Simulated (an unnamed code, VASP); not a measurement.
# Al3GaN4 in two plane-wave programs, part 2 of 2

Aim: how closely do two programs agree when they are given the same cell, functional and k mesh? The cell is generated by rule, not measured, and may not be a known phase. The cell is taken from a series of runs on this material, whose earlier steps may have relaxed, scaled, displaced or heated it; both programs get it as it stands.

VASP 6.6.1 and the unnamed code.

So far: The starting structure; VASP: relaxation of cell and atoms, PBE, pair 1; the unnamed code: relaxation of cell and atoms, PBE, pair 1.

The structure was built from a prototype and need not be the compound's stable phase.

## (4) Differences

Known differences besides the potentials themselves: fixed occupations in the unnamed code, narrow Gaussian smearing in VASP; the cutoff is 420 eV in the unnamed code and 600 eV in VASP; the unnamed code adds a Pulay correction to the stress that steers its cell, VASP none. Total energies have different zeros and are not compared.

Compared:

| quantity | unnamed code | VASP | difference |
| --- | --- | --- | --- |
| volume (Å³) | 87.39 | 87.26 | +0.15 % |
| edge a after relaxation, in the typed setting (Å) | 3.151 | 3.149 | +0.06 % |
| edge c after relaxation, in the typed setting (Å) | 10.162 | 10.158 | +0.04 % |

## (5) the unnamed code: relaxation of cell and atoms, PBE, pair 2

The relaxed volume is the usual yardstick between codes: in a stiff, nearly cubic crystal its relative difference is about their pressure difference at one cell divided by the bulk modulus.

The cell is taken from a series of runs on this material, whose earlier steps may have relaxed, scaled, displaced or heated it; both programs get it as it stands.

Contents of input.yaml:

```yaml
crystal:
  lattice:
    - [3.1509793175, 0.0, 0.0]
    - [-1.5754896588, 2.7288281358, 0.0]
    - [0.0, 0.0, 10.1586256938]
  atoms:
    - { symbol: Al, position: [0.3333333333, 0.6666666667, 0.0021190197] }
    - { symbol: Al, position: [0.6666666667, 0.3333333333, 0.2486481787] }
    - { symbol: Al, position: [0.3333333333, 0.6666666667, 0.4948047476] }
    - { symbol: Ga, position: [0.6666666667, 0.3333333333, 0.7494600376] }
    - { symbol: "N", position: [0.3333333333, 0.6666666667, 0.1903598201] }
    - { symbol: "N", position: [0.6666666667, 0.3333333333, 0.436745863] }
    - { symbol: "N", position: [0.3333333333, 0.6666666667, 0.6829749405] }
    - { symbol: "N", position: [0.6666666667, 0.3333333333, 0.9448873927] }
kpoints:
  mp_grid: { grid: [9, 9, 2] }
hamiltonian:
  xc: pbe
scf:
  occupations: { method: gaussian, width: 0.02 }
output:
  forces: true
  stress: true
  eigenvalues: true
relax:
  adjacent_minimum: "off"
  f_tol: 0.005
  max_steps: 80
  cell: { stress_tol: 0.05 }
```

The run is started by

```sh
> dft run input.yaml --threads 8 --pin off --max-ram 14336MiB --backend cpu --events-out ev --progress --plain --runs-dir out
```

Numbers of over 12 decimals in the logs are rounded to 6 here.

What it wrote:

```text
[...]
Crystal: 8 atoms, lattice volume = 87.349 Å³
Basis set: ecut = 420 eV, 1677 PW (Γ), exchange–correlation on 48×48×144 points (8 copies of the dense FFT grid, shifted against one another)
Bands: 29, of which v1, the nominal top of the filled ones, is band 21 counted from 1 (20 counted from 0)
Symmetry: 6 space group operations
[...]
k-points: 24 of 162 (time reversal used)
[...]
atoms:
    - { symbol: Al, position: [0.333333, 0.666667, 0.00222269] }
    - { symbol: Al, position: [0.666667, 0.333333, 0.248678] }
    - { symbol: Al, position: [0.333333, 0.666667, 0.494750] }
    - { symbol: Ga, position: [0.666667, 0.333333, 0.749437] }
    - { symbol: N, position: [0.333333, 0.666667, 0.190392] }
    - { symbol: N, position: [0.666667, 0.333333, 0.436724] }
    - { symbol: N, position: [0.333333, 0.666667, 0.682838] }
    - { symbol: N, position: [0.666667, 0.333333, 0.944959] }
[key lines of the parts left out:]
SCF converged after 6 iterations
Free energy (F): -6940.629841 eV
Fermi energy:    9.302815 eV
P = ⅓ Tr σ = 0.0053 GPa (0.053 kbar)
```

The job ended after 2.6 s (8 threads of Intel Xeon Platinum 8488C (Sapphire Rapids), shared host; peak memory 0.55 GiB).

## (6) VASP: relaxation of cell and atoms, PBE, pair 2

The same cell, functional, mesh and smearing now go to VASP, with its own data sets.

Contents of INCAR:

```
SYSTEM = Al3GaN4
PREC = Accurate
ENCUT = 600
EDIFF = 1E-07
NELM = 120
ISMEAR = 0
SIGMA = 0.02
LREAL = .FALSE.
ALGO = Normal
GGA = PE
NBANDS = 29
LORBIT = 11
LWAVE = .FALSE.
LCHARG = .FALSE.
ISIF = 3
IBRION = 2
NSW = 80
EDIFFG = -0.005
LASPH = .TRUE.
GGA_COMPAT = .FALSE.
NELMIN = 4
EFERMI = MIDGAP
KPAR = 2
```

Contents of POSCAR:

```
Al3GaN4
1.0
    3.1509790000      0.0000000000      0.0000000000
   -1.5754900000      2.7288280000      0.0000000000
    0.0000000000      0.0000000000     10.1586260000
Al Ga N
3 1 4
Direct
    0.3333335002      0.6666667888      0.0021189874
    0.6666668172      0.3333332112      0.2486481932
    0.3333335002      0.6666667888      0.4948047108
    0.6666668172      0.3333332112      0.7494600156
    0.3333335002      0.6666667888      0.1903597987
    0.6666668172      0.3333332112      0.4367458749
    0.3333335002      0.6666667888      0.6829749417
    0.6666668172      0.3333332112      0.9448873302
```

Contents of KPOINTS:

```
Automatic mesh
0
Gamma
9 9 2
0 0 0
```

Potentials, in the order of the species: Al, Ga_d and N (PBE family, release 64).

The run is started by

```sh
> mpirun -np 2 vasp_std
```

What it wrote:

```text
[... set-up lines as in an earlier step ...]
 entering main loop
       N       E                     dE             d eps       ncg     rms          rms(c)
DAV:   1     0.374895062029E+03    0.37490E+03   -0.20914E+04  1494   0.198E+03
DAV:   2    -0.101235555461E+02   -0.38502E+03   -0.35996E+03  1643   0.535E+02
DAV:   3    -0.632335776268E+02   -0.53110E+02   -0.51954E+02  1570   0.152E+02
DAV:   4    -0.658229027282E+02   -0.25893E+01   -0.25786E+01  1912   0.371E+01
[...]
DAV:  16    -0.567872715889E+02    0.13663E-06   -0.55373E-07  1587   0.520E-03    0.406E-03
DAV:  17    -0.567872714880E+02    0.10091E-06   -0.98132E-08  1019   0.302E-03    0.197E-03
DAV:  18    -0.567872714097E+02    0.78338E-07   -0.27019E-07  1464   0.448E-03
   1 F= -.56787271E+02 E0= -.56787271E+02  d E =-.567873E+02
[...]
2 F= -.56787358E+02 E0= -.56787358E+02  d E =-.868644E-04
[...]
3 F= -.56787401E+02 E0= -.56787401E+02  d E =-.129677E-03
[...]
4 F= -.56787424E+02 E0= -.56787424E+02  d E =-.225526E-04
[...]
5 F= -.56787426E+02 E0= -.56787426E+02  d E =-.249339E-04
[...]
6 F= -.56787432E+02 E0= -.56787432E+02  d E =-.569031E-05
 trial-energy change:   -0.000006  1 .order   -0.000006   -0.000011   -0.000000
 step:   1.0240(harm=  1.0240)  dis= 0.00044  next Energy=   -56.787432 (dE=-0.552E-05)
 reached required accuracy - stopping structural energy minimisation
```

From OUTCAR (step 6):

```text
  Total        0.0066045      0.0066045      0.0022355     -0.0000000     -0.0000000      0.0000000
  in kB        0.1212835      0.1212835      0.0410519     -0.0000000     -0.0000000      0.0000000
  external PRESSURE =       0.0945396 kB  Pullay stress =       0.0000000 kB

 POSITION                                       TOTAL-FORCE (eV/Angst)
 -----------------------------------------------------------------------------------
      0.00000      1.81819      0.02310         0.000000      0.000000      0.001606
      1.57460      0.90910      2.52628         0.000000      0.000000     -0.001698
      0.00000      1.81819      5.02548         0.000000      0.000000     -0.001713
      1.57460      0.90910      7.61261         0.000000     -0.000000      0.000358
      0.00000      1.81819      1.93410         0.000000      0.000000      0.001528
      1.57460      0.90910      4.43609        -0.000000      0.000000      0.000882
      0.00000      1.81819      6.93542         0.000000     -0.000000      0.000523
      1.57460      0.90910      9.60002        -0.000000     -0.000000     -0.001486
 -----------------------------------------------------------------------------------
    total drift:                               -0.001487      0.000161      0.000097

  FREE ENERGIE OF THE ION-ELECTRON SYSTEM (eV)
  ---------------------------------------------------
  free  energy   TOTEN  =       -56.7874317107 eV

  energy  without entropy=      -56.7874317107  energy(sigma->0) =      -56.78743171

[... 2 parts as in an earlier step ...]

[... 2 further parts left out ...]
[key lines of the parts left out:]
E-fermi :   7.4692
```

## (7) Comparison

The two programs side by side:

| quantity | unnamed code | VASP | difference |
| --- | --- | --- | --- |
| volume (Å³) | 87.39 | 87.25 | +0.17 % |
| edge a after relaxation, in the typed setting (Å) | 3.151 | 3.149 | +0.06 % |
| edge c after relaxation, in the typed setting (Å) | 10.162 | 10.158 | +0.04 % |

## (8) Results

- difference in volume (relaxation of cell and atoms, PBE, pair 1): 0.15 %
- difference in volume (relaxation of cell and atoms, PBE, pair 2): 0.17 %

**Reading.** The difference in volume is 0.17 % (relaxation of cell and atoms, PBE, pair 2), within the 1.2 % picked in this series as the mark of a large difference, as far as the stopping tolerances let one tell. 1 further pair of this series is not shown here. How closely two codes agree says nothing of how well the functional describes the real material.

[Lines on the potential files, build, host, timing and source positions are cut from VASP's logs without a mark.]

[Logs are printed without paths, hosts, clocks, repeated set-up lines and the standing remarks that a program may print on its own settings, such as how far it seeks lower states.]

[Hosts, paths, dates, database ids (printed as entryN), source tags and the programs' standing remarks are cut or masked in the printed files.]

[VASP runs that did not converge can be left out without a line of their own.]
